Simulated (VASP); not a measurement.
VASP runs on CuAu (L1_0) share one base input (PBE GGA, plane waves, VASP's PBE PAW potentials (set 64)) and change the settings named in each case.

**KPOINTS**
```
Automatic mesh
0
Gamma
 12 12 9
```

POSCAR:
```
CuAu
7.3457780
  0.3841165633   0.0000000000   0.0000000000
  0.0000000000   0.3829278533   0.0000000000
  0.0000000000   0.0000000000   0.5000000000
Cu Au
1 1
direct
  0.0000000000   0.0000000000   0.0000000000
  0.5176750000   0.5000000000   0.5000000000
```

### INCAR
```
# general
SYSTEM  = CuAu
PREC    = Accurate
ENCUT   = 400
LREAL   = .FALSE.
LASPH   = .TRUE.

# electronic loop
EDIFF   = 1E-6
NELM    = 100
ALGO    = Normal
LMAXMIX = 6

# smearing
ISMEAR  = 1
SIGMA   = 0.1

# functional
GGA     = PE

# ions
ISIF    = 2

# output
LWAVE   = .FALSE.
LCHARG  = .FALSE.
```

POTCAR, in this order: Cu Au (PBE.64 set). Program: vasp_std.

```
change            E(σ→0) (eV/atom)  plane waves
----------------  ----------------  -----------
base run                   -3.5216          548
PREC = Low                       ?          548
PREC = Normal              -3.5218          548
PREC = Single              -3.5223          548
ADDGRID = .TRUE.           -3.5215          548
LASPH = .FALSE.            -3.5214          548
LREAL = Auto               -3.5221          548
```

What belongs in the gaps?

- PREC = Low, E(σ→0) (eV/atom): -3.5248

Unless said otherwise, spin-orbit coupling is left out, though it shifts the bands of the heavy elements here.

Left out are runs that ran out of time, are held back, or changed the cell or the kind of run, fixed moments of cells without a moment, rows past the twelfth, gaps on odd meshes, pressures of charged cells and columns that move by less than the noise.

The compound is CuAu in the L1_0 structure. The cell was not relaxed at this level, it is distorted from the ideal structure.
